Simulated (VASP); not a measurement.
Data:

```
CELL_PARAMETERS angstrom
      3.84000     0.00000     0.00000
      0.00000     3.84000     0.00000
      0.00000     0.00000     3.84000
ATOMIC_POSITIONS crystal
  Tl 0.00000 0.00000 0.00000
  Cl 0.50000 0.50000 0.50000
```

These are PBE GGA, VASP's PBE PAW potentials (set 64) (plane waves; VASP 6.6.1) values and carry that method's errors. Settings: 400 eV cut-off, 5×5×5 Γ-centred mesh, Gaussian smearing of 0.050 eV, potentials Tl_d Cl.

Task: Give the stress tensor in GPa (positive for a compressed cell).

Result: 
```
1.05  0.00  0.00
0.00  1.05  0.00
0.00  0.00  1.05
```
The pressure is its mean diagonal, 1.05 GPa.

The compound is TlCl in the CsCl type structure. The cell was not relaxed at this level.
